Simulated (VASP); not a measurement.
OSZICAR of a VASP run on AlSb (zinc blende):

OSZICAR:
```
       N       E                     dE             d eps       ncg     rms          rms(c)
DAV:   1     0.105860686033E+03    0.10586E+03   -0.65982E+03   223   0.905E+03
DAV:   2     0.266360763359E+01   -0.10320E+03   -0.99473E+02   363   0.847E+02
DAV:   3    -0.780323800621E+01   -0.10467E+02   -0.10451E+02   310   0.119E+02
DAV:   4    -0.815899150102E+01   -0.35575E+00   -0.35561E+00   258   0.189E+01
DAV:   5    -0.820097711934E+01   -0.41986E-01   -0.41985E-01   366   0.907E+00    0.266E+00
DAV:   6    -0.812780280305E+01    0.73174E-01   -0.62947E-02   329   0.282E+00    0.160E+00
DAV:   7    -0.810123270598E+01    0.26570E-01   -0.68666E-02   273   0.540E+00    0.216E-01
DAV:   8    -0.810276984085E+01   -0.15371E-02   -0.47564E-03   248   0.239E+00    0.852E-02
DAV:   9    -0.810347821198E+01   -0.70837E-03   -0.12204E-03   258   0.611E-01    0.279E-02
DAV:  10    -0.810346954226E+01    0.86697E-05   -0.10002E-04   358   0.301E-01    0.944E-03
DAV:  11    -0.810348606411E+01   -0.16522E-04   -0.28463E-05   258   0.124E-01    0.412E-03
DAV:  12    -0.810348552928E+01    0.53483E-06   -0.37303E-06   291   0.734E-02    0.119E-03
DAV:  13    -0.810348589703E+01   -0.36775E-06   -0.42325E-07   271   0.164E-02    0.184E-04
DAV:  14    -0.810348593400E+01   -0.36966E-07   -0.38631E-08   243   0.326E-03    0.748E-05
DAV:  15    -0.810348591407E+01    0.19925E-07   -0.20566E-09   179   0.889E-04    0.249E-05
DAV:  16    -0.810348591482E+01   -0.74715E-09   -0.10381E-09   119   0.201E-03
   1 F= -.81034859E+01 E0= -.81034859E+01  d E =-.554443E-31
```

### Question
Which electronic solver shows in the log?

### Answer
It is blocked Davidson (ALGO = Normal, or the opening steps of other solvers). The INCAR had ALGO = Normal.

### Question
Can the final energy be trusted as converged?

### Answer
The calculation finished and met its thresholds. It stopped with EDIFF = 1E-8, NELM = 100 (PBE GGA, plane waves, VASP's PBE PAW potentials (set 64)).

The compound is AlSb in the zinc blende structure. The cell was not relaxed at this level. The k-mesh is coarse (spacing up to 0.44 per Å, 2π included), so the numbers may not be converged in it.
